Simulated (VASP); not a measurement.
Computed with PBE GGA, VASP's PBE PAW potentials (set 64) (plane waves; VASP 6.6.1).

VASP input:

**POSCAR**
```
Tc
1.0
  2.7400000000  -4.7458200000   0.0000000000
  2.7400000000   4.7458200000   0.0000000000
  0.0000000000   0.0000000000   8.7800000000
Tc
16
direct
  0.1666660000   0.3333340000   0.1250000000
  0.1666660000   0.3333340000   0.6250000000
  0.1666660000   0.8333340000   0.1250000000
  0.1666660000   0.8333340000   0.6250000000
  0.6666660000   0.3333340000   0.1250000000
  0.6666660000   0.3333340000   0.6250000000
  0.6666660000   0.8333340000   0.1250000000
  0.6666660000   0.8333340000   0.6250000000
  0.3333340000   0.1666660000   0.3750000000
  0.3333340000   0.1666660000   0.8750000000
  0.3333340000   0.6666660000   0.3750000000
  0.3333340000   0.6666660000   0.8750000000
  0.8333340000   0.1666660000   0.3750000000
  0.8333340000   0.1666660000   0.8750000000
  0.8333340000   0.6666660000   0.3750000000
  0.8333340000   0.6666660000   0.8750000000
```

**INCAR**
```
SYSTEM = Tc
PREC = Normal
ENCUT = 300
EDIFF = 1E-5
NELM = 100
ALGO = Fast
LREAL = Auto
ISMEAR = -1
SIGMA = 0.0259
GGA = PE
LWAVE = .FALSE.
LCHARG = .FALSE.
IBRION = 0
NSW = 50
POTIM = 2
ISYM = 0
TEBEG = 300
TEEND = 300
MDALGO = 2
SMASS = 0
ISIF = 2
NELMIN = 4
RANDOM_SEED = 796099 0 0
```

KPOINTS:
```
Automatic mesh
0
Gamma
1 1 1
0 0 0
```

POTCAR, in this order: Tc_pv (PBE.64 set). Program: vasp_gam.

What VASP printed:

OSZICAR:
```
...
RMM:   2    -0.164377089726E+03   -0.11613E-02   -0.12014E-02   299   0.346E-01    0.441E-02
RMM:   3    -0.164377154126E+03   -0.64400E-04   -0.66334E-04   312   0.767E-02    0.294E-02
RMM:   4    -0.164377161871E+03   -0.77448E-05   -0.97724E-05   232   0.270E-02
     36 T=   501. E= -.16479250E+03 F= -.16437716E+03 E0= -.16437716E+03  EK= 0.97192E+00 SP= -.15E+01 SK= 0.13E+00
       N       E                     dE             d eps       ncg     rms          rms(c)
DAV:   1    -0.164283486884E+03    0.93667E-01   -0.22410E-02   328   0.578E+00    0.334E-02
RMM:   2    -0.164284524757E+03   -0.10379E-02   -0.10706E-02   294   0.337E-01    0.523E-02
RMM:   3    -0.164284583112E+03   -0.58355E-04   -0.66173E-04   314   0.777E-02    0.385E-02
RMM:   4    -0.164284591976E+03   -0.88637E-05   -0.10906E-04   233   0.264E-02    0.387E-02
RMM:   5    -0.164284591526E+03    0.44942E-06   -0.21655E-05   153   0.120E-02
     37 T=   404. E= -.16479156E+03 F= -.16428459E+03 E0= -.16428459E+03  EK= 0.78357E+00 SP= -.15E+01 SK= 0.16E+00
       N       E                     dE             d eps       ncg     rms          rms(c)
DAV:   1    -0.164195025147E+03    0.89567E-01   -0.18106E-02   352   0.518E+00    0.529E-02
RMM:   2    -0.164195909733E+03   -0.88459E-03   -0.93255E-03   285   0.318E-01    0.487E-02
RMM:   3    -0.164195951719E+03   -0.41987E-04   -0.59432E-04   305   0.742E-02    0.254E-02
RMM:   4    -0.164195959660E+03   -0.79412E-05   -0.10875E-04   247   0.277E-02    0.235E-02
RMM:   5    -0.164195960480E+03   -0.81962E-06   -0.26524E-05   160   0.123E-02
     38 T=   316. E= -.16479125E+03 F= -.16419596E+03 E0= -.16419596E+03  EK= 0.61256E+00 SP= -.14E+01 SK= 0.17E+00
       N       E                     dE             d eps       ncg     rms          rms(c)
DAV:   1    -0.164114332778E+03    0.81627E-01   -0.13567E-02   280   0.456E+00    0.633E-02
RMM:   2    -0.164115005002E+03   -0.67222E-03   -0.72288E-03   286   0.281E-01    0.355E-02
RMM:   3    -0.164115048123E+03   -0.43121E-04   -0.50412E-04   306   0.680E-02    0.181E-02
RMM:   4    -0.164115052776E+03   -0.46532E-05   -0.91307E-05   230   0.259E-02
     39 T=   241. E= -.16479134E+03 F= -.16411505E+03 E0= -.16411505E+03  EK= 0.46706E+00 SP= -.13E+01 SK= 0.17E+00
       N       E                     dE             d eps       ncg     rms          rms(c)
DAV:   1    -0.164044267036E+03    0.70781E-01   -0.10103E-02   244   0.395E+00    0.379E-02
RMM:   2    -0.164044793551E+03   -0.52651E-03   -0.55063E-03   291   0.243E-01    0.393E-02
RMM:   3    -0.164044819060E+03   -0.25508E-04   -0.39393E-04   301   0.615E-02    0.215E-02
RMM:   4    -0.164044825995E+03   -0.69356E-05   -0.90062E-05   212   0.221E-02
     40 T=   180. E= -.16479168E+03 F= -.16404483E+03 E0= -.16404482E+03  EK= 0.34975E+00 SP= -.12E+01 SK= 0.15E+00
       N       E                     dE             d eps       ncg     rms          rms(c)
DAV:   1    -0.163986797061E+03    0.58022E-01   -0.67985E-03   256   0.342E+00    0.268E-02
RMM:   2    -0.163987230588E+03   -0.43353E-03   -0.45060E-03   291   0.218E-01    0.414E-02
RMM:   3    -0.163987253039E+03   -0.22451E-04   -0.31611E-04   302   0.517E-02    0.285E-02
RMM:   4    -0.163987258262E+03   -0.52228E-05   -0.57357E-05   183   0.183E-02
     41 T=   134. E= -.16479207E+03 F= -.16398726E+03 E0= -.16398726E+03  EK= 0.25992E+00 SP= -.12E+01 SK= 0.12E+00
       N       E                     dE             d eps       ncg     rms          rms(c)
DAV:   1    -0.163943421492E+03    0.43832E-01   -0.98883E-03   268   0.297E+00    0.383E-02
RMM:   2    -0.163943759657E+03   -0.33816E-03   -0.36107E-03   285   0.205E-01    0.581E-02
RMM:   3    -0.163943761755E+03   -0.20987E-05   -0.29593E-04   291   0.530E-02    0.350E-02
RMM:   4    -0.163943764932E+03   -0.31765E-05   -0.66779E-05   200   0.197E-02
     42 T=   101. E= -.16479240E+03 F= -.16394376E+03 E0= -.16394376E+03  EK= 0.19539E+00 SP= -.11E+01 SK= 0.85E-01
       N       E                     dE             d eps       ncg     rms          rms(c)
DAV:   1    -0.163915029983E+03    0.28732E-01   -0.68400E-03   256   0.267E+00    0.743E-02
RMM:   2    -0.163915249175E+03   -0.21919E-03   -0.27654E-03   278   0.178E-01    0.525E-02
RMM:   3    -0.163915230372E+03    0.18802E-04   -0.30394E-04   267   0.552E-02    0.174E-02
RMM:   4    -0.163915236845E+03   -0.64722E-05   -0.98533E-05   225   0.229E-02
     43 T=    79. E= -.16479268E+03 F= -.16391524E+03 E0= -.16391523E+03  EK= 0.15353E+00 SP= -.11E+01 SK= 0.53E-01
       N       E                     dE             d eps       ncg     rms          rms(c)
DAV:   1    -0.163901778133E+03    0.13452E-01   -0.70337E-03   248   0.236E+00    0.394E-02
RMM:   2    -0.163902062048E+03   -0.28391E-03   -0.29627E-03   304   0.177E-01    0.390E-02
RMM:   3    -0.163902056748E+03    0.53001E-05   -0.24568E-04   273   0.470E-02    0.149E-02
RMM:   4    -0.163902062075E+03   -0.53271E-05   -0.76186E-05   189   0.178E-02
     44 T=    68. E= -.16479287E+03 F= -.16390206E+03 E0= -.16390206E+03  EK= 0.13203E+00 SP= -.11E+01 SK= 0.28E-01
       N       E                     dE             d eps       ncg     rms          rms(c)
DAV:   1    -0.163904241326E+03   -0.21846E-02   -0.31936E-03   252   0.225E+00    0.270E-02
RMM:   2    -0.163904394460E+03   -0.15313E-03   -0.16065E-03   299   0.133E-01    0.330E-02
RMM:   3    -0.163904399191E+03   -0.47314E-05   -0.14720E-04   267   0.337E-02    0.187E-02
RMM:   4    -0.163904400578E+03   -0.13870E-05   -0.32732E-05   172   0.129E-02
     45 T=    67. E= -.16479295E+03 F= -.16390440E+03 E0= -.16390440E+03  EK= 0.12928E+00 SP= -.10E+01 SK= 0.10E-01
       N       E                     dE             d eps       ncg     rms          rms(c)
DAV:   1    -0.163921911207E+03   -0.17512E-01   -0.22936E-03   220   0.230E+00    0.351E-02
RMM:   2    -0.163922055197E+03   -0.14399E-03   -0.15611E-03   303   0.126E-01    0.248E-02
RMM:   3    -0.163922061994E+03   -0.67964E-05   -0.16063E-04   266   0.335E-02    0.118E-02
RMM:   4    -0.163922063814E+03   -0.18199E-05   -0.41085E-05   174   0.131E-02
     46 T=    74. E= -.16479293E+03 F= -.16392206E+03 E0= -.16392206E+03  EK= 0.14429E+00 SP= -.10E+01 SK= 0.13E-02
       N       E                     dE             d eps       ncg     rms          rms(c)
DAV:   1    -0.163954519834E+03   -0.32458E-01   -0.10923E-03   228   0.247E+00    0.221E-02
RMM:   2    -0.163954634050E+03   -0.11422E-03   -0.11940E-03   307   0.111E-01    0.268E-02
RMM:   3    -0.163954635161E+03   -0.11106E-05   -0.10992E-04   255   0.298E-02    0.973E-03
RMM:   4    -0.163954637304E+03   -0.21429E-05   -0.30792E-05   171   0.116E-02
     47 T=    91. E= -.16479281E+03 F= -.16395464E+03 E0= -.16395464E+03  EK= 0.17675E+00 SP= -.10E+01 SK= 0.67E-03
       N       E                     dE             d eps       ncg     rms          rms(c)
DAV:   1    -0.164001275500E+03   -0.46640E-01   -0.15868E-03   220   0.278E+00    0.225E-02
RMM:   2    -0.164001433593E+03   -0.15809E-03   -0.16516E-03   312   0.128E-01    0.261E-02
RMM:   3    -0.164001439166E+03   -0.55731E-05   -0.13835E-04   262   0.333E-02    0.119E-02
RMM:   4    -0.164001441893E+03   -0.27267E-05   -0.39128E-05   176   0.126E-02
     48 T=   117. E= -.16479263E+03 F= -.16400144E+03 E0= -.16400144E+03  EK= 0.22686E+00 SP= -.10E+01 SK= 0.66E-02
       N       E                     dE             d eps       ncg     rms          rms(c)
DAV:   1    -0.164061242327E+03   -0.59803E-01   -0.22609E-03   228   0.317E+00    0.223E-02
RMM:   2    -0.164061435671E+03   -0.19334E-03   -0.20038E-03   307   0.141E-01    0.238E-02
RMM:   3    -0.164061445311E+03   -0.96400E-05   -0.15017E-04   262   0.354E-02    0.137E-02
RMM:   4    -0.164061447761E+03   -0.24503E-05   -0.34286E-05   168   0.133E-02
     49 T=   152. E= -.16479240E+03 F= -.16406145E+03 E0= -.16406145E+03  EK= 0.29500E+00 SP= -.10E+01 SK= 0.17E-01
       N       E                     dE             d eps       ncg     rms          rms(c)
DAV:   1    -0.164132965682E+03   -0.71520E-01   -0.34990E-03   244   0.362E+00    0.311E-02
RMM:   2    -0.164133261155E+03   -0.29547E-03   -0.30643E-03   309   0.172E-01    0.323E-02
RMM:   3    -0.164133263716E+03   -0.25604E-05   -0.20703E-04   278   0.439E-02    0.108E-02
RMM:   4    -0.164133267578E+03   -0.38627E-05   -0.52678E-05   185   0.163E-02
     50 T=   197. E= -.16479220E+03 F= -.16413327E+03 E0= -.16413327E+03  EK= 0.38134E+00 SP= -.11E+01 SK= 0.27E-01
```

**OUTCAR**
```
------------------------ aborting loop because EDIFF is reached ----------------------------------------
  FORCE on cell =-STRESS in cart. coord.  units (eV):
  Direction    XX          YY          ZZ          XY          YZ          ZX
  --------------------------------------------------------------------------------------
  Total      -24.0989173    -18.4038850     30.3835057      0.4390977     -0.6505299      0.6837705
  in kB     -169.0915004   -129.1319643    213.1876923      3.0809556     -4.5644820      4.7977171
  external PRESSURE =     -28.3452575 kB  Pullay stress =       0.0000000 kB
  kinetic pressure (ideal gas correction) =      1.57 kB
  total pressure  =    -26.77 kB
  Total+kin.  -168.506    -127.643     215.826       2.961      -4.796       4.872
  volume of cell :      228.34
      direct lattice vectors                 reciprocal lattice vectors
     2.740000000 -4.745820000  0.000000000     0.182481752 -0.105355871  0.000000000
     2.740000000  4.745820000  0.000000000     0.182481752  0.105355871  0.000000000
     0.000000000  0.000000000  8.780000000     0.000000000  0.000000000  0.113895216
 POSITION                                       TOTAL-FORCE (eV/Angst)
 -----------------------------------------------------------------------------------
      1.27893      0.74684      1.08845         0.481336      0.735971     -1.154858
      1.43753      0.73768      5.39490        -0.766133     -0.027955      1.435168
      2.63960      3.15042      1.10703         0.488764      0.031221      0.479529
      2.76247      3.06154      5.56707        -0.754676      1.086529     -1.013276
      2.69468     -1.46071      1.10341         0.210510     -1.010488      0.195472
      2.73235     -1.52740      5.51361         1.290237     -0.309613     -0.335967
      4.08090      0.85679      1.08605         0.331174     -0.213647      0.360309
      4.21011      0.82105      5.50022        -0.215970     -0.116637     -0.358232
      1.38750     -0.50747      3.21844         0.202929     -2.793640      0.681419
      1.31926     -0.77622      7.63308         0.432278     -0.012286      0.293069
      2.91917      1.71568      3.35232        -1.064774     -1.126166     -0.981010
      2.74507      1.44628      7.65033         0.455852      0.651347      0.977427
      2.75353     -3.09005      3.29204        -0.787900      0.194948      0.324990
      2.66421     -3.27839      7.71318         0.344447      0.128187     -0.322122
      4.10394     -0.81806      3.25981         0.249568      0.755565      1.057369
      4.11075     -1.07797      7.76007        -0.882543      2.033253     -1.622433
 -----------------------------------------------------------------------------------
    total drift:                                0.015098      0.006588      0.016853
  FREE ENERGIE OF THE ION-ELECTRON SYSTEM (eV)
  ---------------------------------------------------
  free  energy   TOTEN  =      -164.1332675782 eV

  energy  without entropy=     -164.1332650851  energy(sigma->0) =     -164.13326633
  ENERGY OF THE ELECTRON-ION-THERMOSTAT SYSTEM (eV)
  ---------------------------------------------------
% ion-electron   TOTEN  =      -164.133268  see above
  kinetic energy EKIN   =         0.381344
  kin. lattice  EKIN_LAT=         0.000000  (temperature  196.68 K)
  nose potential ES     =        -1.067291
  nose kinetic   EPS    =         0.027013
  ---------------------------------------------------
  total energy   ETOTAL =      -164.792202 eV
```
(Selected blocks of OUTCAR.)

### CONTCAR
```
Tc
   1.00000000000000
     2.7400000000000002   -4.7458200000000001    0.0000000000000000
     2.7400000000000002    4.7458200000000001    0.0000000000000000
     0.0000000000000000    0.0000000000000000    8.7799999999999994
  Tc
    16
Direct
     0.1546987554348475    0.3120658012207112    0.1239690539141683
     0.1846042355207933    0.3400419274643608    0.6144528672466893
     0.1497637399999941    0.8135945318685894    0.1260856087095926
     0.1815486373142555    0.8266519184901577    0.6340627504668453
     0.6456250527323665    0.3378362281640979    0.1256727477707762
     0.6595250474077343    0.3376829960218825    0.6279734499785201
     0.6544216173315942    0.8349569282385443    0.1236955189071612
     0.6817655118938714    0.8547701573810085    0.6264485332273325
     0.3066582950002897    0.1997276430324150    0.3665648590302982
     0.3225205898195131    0.1589608747063512    0.8693709016636229
     0.3519386509634033    0.7134528570069499    0.3818132697828132
     0.3485509186105606    0.6533000919855448    0.8713362272648361
     0.8280244071469669    0.1769136082692958    0.3749471222739605
     0.8315662021301066    0.1407718545003377    0.8784945549135339
     0.8350811156361011    0.6627054392735332    0.3712771721128115
     0.8637072230576012    0.6365671423762199    0.8838353627370383
```

Γ alone is far too coarse a k-mesh for a 16-atom cell of a metal: the large, strongly anisotropic stress is mostly an artefact of it, and the energies and forces are unconverged too. The 50 steps are also too few to equilibrate, as the swings in temperature show, so this is a short trial run and gives no thermal averages for Tc at 300 K. At this cut-off the stress also carries a Pulay error, which pulls relaxed volumes low.

The cell is a supercell, built from Tc (hcp). Its lattice is the typed one, not relaxed at this level.
